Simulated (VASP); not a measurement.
Computed with PBE GGA with D3 dispersion (Becke-Johnson damping), VASP's PBE PAW potentials (set 64) (plane waves; VASP).

VASP ran on this input.

KPOINTS:
```
Automatic mesh
0
Gamma
12 12 1
0 0 0
```

### INCAR
```
# general
SYSTEM   =  ZrSe2 monolayer
PREC     =  Accurate
ENCUT    =  400
LREAL    =  .FALSE.
LASPH    =  .TRUE.

# electronic loop
EDIFF    =  1E-6
NELM     =  100
ALGO     =  Normal
LMAXMIX  =  4

# smearing
ISMEAR   =  0
SIGMA    =  0.05

# functional
GGA      =  PE
IVDW     =  12

# ions
IBRION   =  2
NSW      =  30
ISIF     =  2
EDIFFG   =  -0.02

# output
LWAVE    =  .FALSE.
LCHARG   =  .FALSE.
```

**POSCAR**
```
ZrSe2 monolayer
1
    3.6871106380    -0.0000000000     0.0000000000
   -1.8435553191     3.1931317061     0.0000000000
    0.0000000000     0.0000000000    19.2091993748
Se Zr
2 1
Direct
  0.6666670000   0.3333330000   0.4172776953
  0.3333330000   0.6666670000   0.5827223047
  0.0000000000   0.0000000000   0.5000000000
```

POTCAR, in this order: Se Zr_sv (PBE.64 set). Program: vasp_std.

Output

File OSZICAR:
```
       N       E                     dE             d eps       ncg     rms          rms(c)
DAV:   1     0.151621321466E+03    0.15162E+03   -0.96531E+03   760   0.950E+02
DAV:   2    -0.529639687693E+01   -0.15692E+03   -0.15507E+03   816   0.233E+02
DAV:   3    -0.203216013932E+02   -0.15025E+02   -0.15001E+02  1136   0.672E+01
DAV:   4    -0.209756634791E+02   -0.65406E+00   -0.65368E+00   896   0.107E+01
DAV:   5    -0.209881582692E+02   -0.12495E-01   -0.12494E-01  1024   0.151E+00    0.149E+01
DAV:   6    -0.196000038367E+02    0.13882E+01   -0.65570E+00   712   0.139E+01    0.622E+00
DAV:   7    -0.195182984465E+02    0.81705E-01   -0.59799E-01   792   0.451E+00    0.215E+00
DAV:   8    -0.195177777279E+02    0.52072E-03   -0.84537E-02   880   0.173E+00    0.534E-01
DAV:   9    -0.195156695053E+02    0.21082E-02   -0.85316E-03   920   0.743E-01    0.186E-01
DAV:  10    -0.195146181657E+02    0.10513E-02   -0.17499E-03   880   0.279E-01    0.812E-02
DAV:  11    -0.195145474708E+02    0.70695E-04   -0.94381E-05   840   0.660E-02    0.301E-02
DAV:  12    -0.195143339409E+02    0.21353E-03   -0.69505E-04   848   0.107E-01    0.221E-02
DAV:  13    -0.195146063247E+02   -0.27238E-03   -0.45224E-05   704   0.388E-02    0.117E-02
DAV:  14    -0.195147590468E+02   -0.15272E-03   -0.38432E-05   808   0.264E-02    0.984E-03
DAV:  15    -0.195148437883E+02   -0.84742E-04   -0.91340E-06   800   0.153E-02    0.432E-03
DAV:  16    -0.195148516413E+02   -0.78530E-05   -0.73464E-06   736   0.964E-03    0.417E-03
DAV:  17    -0.195148832726E+02   -0.31631E-04   -0.17089E-06   616   0.448E-03    0.853E-04
DAV:  18    -0.195149075302E+02   -0.24258E-04   -0.17562E-06   680   0.381E-03    0.146E-03
DAV:  19    -0.195149219193E+02   -0.14389E-04   -0.91333E-07   648   0.263E-03    0.533E-04
DAV:  20    -0.195149253367E+02   -0.34174E-05   -0.14242E-07   664   0.115E-03    0.148E-04
DAV:  21    -0.195149265253E+02   -0.11886E-05   -0.61171E-08   576   0.675E-04    0.200E-04
DAV:  22    -0.195149266735E+02   -0.14821E-06   -0.61709E-09   512   0.266E-04
   1 F= -.20367833E+02 E0= -.20367831E+02  d E =-.203678E+02
       N       E                     dE             d eps       ncg     rms          rms(c)
DAV:   1    -0.195277088968E+02   -0.12782E-01   -0.69689E-01   608   0.400E+00    0.480E-01
DAV:   2    -0.195297833704E+02   -0.20745E-02   -0.27872E-02   688   0.832E-01    0.209E-01
DAV:   3    -0.195297317785E+02    0.51592E-04   -0.46619E-04   896   0.128E-01    0.132E-01
DAV:   4    -0.195297278996E+02    0.38789E-05   -0.22882E-04   672   0.865E-02    0.295E-02
DAV:   5    -0.195297226912E+02    0.52085E-05   -0.36347E-05   696   0.363E-02    0.978E-03
DAV:   6    -0.195297234523E+02   -0.76119E-06   -0.63129E-06   784   0.137E-02
   2 F= -.20379232E+02 E0= -.20379211E+02  d E =-.113981E-01
       N       E                     dE             d eps       ncg     rms          rms(c)
DAV:   1    -0.195342959730E+02   -0.45733E-02   -0.58226E-01   608   0.365E+00    0.434E-01
DAV:   2    -0.195360588879E+02   -0.17629E-02   -0.23600E-02   704   0.762E-01    0.186E-01
DAV:   3    -0.195360127200E+02    0.46168E-04   -0.36037E-04   888   0.115E-01    0.118E-01
DAV:   4    -0.195360111698E+02    0.15502E-05   -0.19948E-04   672   0.800E-02    0.268E-02
DAV:   5    -0.195360065811E+02    0.45887E-05   -0.32747E-05   720   0.341E-02    0.900E-03
DAV:   6    -0.195360076807E+02   -0.10996E-05   -0.54409E-06   720   0.127E-02    0.388E-03
DAV:   7    -0.195360088815E+02   -0.12008E-05   -0.63849E-07   512   0.470E-03    0.783E-04
DAV:   8    -0.195360097092E+02   -0.82762E-06   -0.65662E-08   368   0.173E-03
   3 F= -.20382388E+02 E0= -.20382299E+02  d E =-.145545E-01
```

**OUTCAR**
```
------------------------ aborting loop because EDIFF is reached ----------------------------------------
 Edisp (eV)   -0.84638
  FORCE on cell =-STRESS in cart. coord.  units (eV):
  Direction    XX          YY          ZZ          XY          YZ          ZX
  --------------------------------------------------------------------------------------
  Total       1.11934     1.11934    -0.07167    -0.00000     0.00000    -0.00000
  in kB       7.92977     7.92977    -0.50776    -0.00000     0.00000    -0.00000
  external pressure =        5.12 kB  Pullay stress =        0.00 kB
  volume of cell :      226.16
      direct lattice vectors                 reciprocal lattice vectors
     3.687110638  0.000000000  0.000000000     0.271215078  0.156586087  0.000000000
    -1.843555319  3.193131706  0.000000000     0.000000000  0.313172175  0.000000000
     0.000000000  0.000000000 19.209199375     0.000000000  0.000000000  0.052058390
 POSITION                                       TOTAL-FORCE (eV/Angst)
 -----------------------------------------------------------------------------------
      1.84356      1.06438      7.97838        -0.000000      0.000000      0.006809
     -0.00000      2.12876     11.23082         0.000000     -0.000000     -0.006809
      0.00000      0.00000      9.60460         0.000000      0.000000      0.000000
 -----------------------------------------------------------------------------------
    total drift:                                0.000000      0.000000      0.000000
  FREE ENERGIE OF THE ION-ELECTRON SYSTEM (eV)
  ---------------------------------------------------
  free  energy   TOTEN  =       -20.3823879317 eV

  energy  without entropy=      -20.3822108344  energy(sigma->0) =      -20.38229938

 reached required accuracy - stopping structural energy minimisation
```
(Selected blocks of OUTCAR.)

**CONTCAR**
```
ZrSe2 monolayer
   1.00000000000000
     3.6871106380000001    0.0000000000000000    0.0000000000000000
    -1.8435553191000000    3.1931317061000000    0.0000000000000000
     0.0000000000000000    0.0000000000000000   19.2091993748000007
  Se              Zr
     2     1
Direct
     0.6666669999999968    0.3333330000000032    0.4153416529970948
     0.3333330000000032    0.6666669999999968    0.5846583470029052
     0.0000000000000000    0.0000000000000000    0.5000000000000000
```

**OUTCAR**
```
 val. band max:       -2.0217732167   @ k =   0.0000   0.0000   0.0000

 cond. band min:      -1.8915546075   @ k =   0.5000   0.0000   0.0000


 Fermi energy:        -1.9599626083

 k-point     1 :       0.0000    0.0000    0.0000
  band No.  band energies     occupation
      1     -51.4881      2.00000
      2     -29.5525      2.00000
      3     -29.4202      2.00000
      4     -29.4202      2.00000
      5     -15.2802      2.00000
      6     -14.4053      2.00000
      7      -6.4521      2.00000
      8      -4.5276      2.00000
      9      -4.5276      2.00000
     10      -3.5347      2.00000
     11      -2.0218      1.91960
     12      -2.0218      1.91958
     13      -0.9774      0.00000
     14      -0.9774      0.00000
     15      -0.6408      0.00000
     16       2.3749      0.00000

 k-point     2 :       0.0833    0.0000    0.0000
  band No.  band energies     occupation
      1     -51.4870      2.00000
      2     -29.5487      2.00000
      3     -29.4366      2.00000
      4     -29.4237      2.00000
      5     -15.2125      2.00000
      6     -14.3976      2.00000
      7      -6.3547      2.00000
      8      -4.8121      2.00000
      9      -4.4940      2.00000
     10      -3.2926      2.00000
     11      -2.6680      2.00000
     12      -2.3086      2.00000
     13      -0.9345      0.00000
     14      -0.6704      0.00000
     15      -0.4393      0.00000
     16       1.9139      0.00000

 k-point     3 :       0.1667   -0.0000    0.0000
  band No.  band energies     occupation
      1     -51.4837      2.00000
      2     -29.5382      2.00000
      3     -29.4808      2.00000
      4     -29.4333      2.00000
      5     -15.0232      2.00000
      6     -14.3750      2.00000
      7      -6.0850      2.00000
      8      -5.2474      2.00000
      9      -4.4222      2.00000
     10      -3.7782      2.00000
     11      -3.0413      2.00000
     12      -2.7413      2.00000
     13      -1.1188      0.00000
...
```

The cell holds a wide vacuum, so values per volume refer to the whole cell.

The cell is a sheet with vacuum, built from a generated structure.
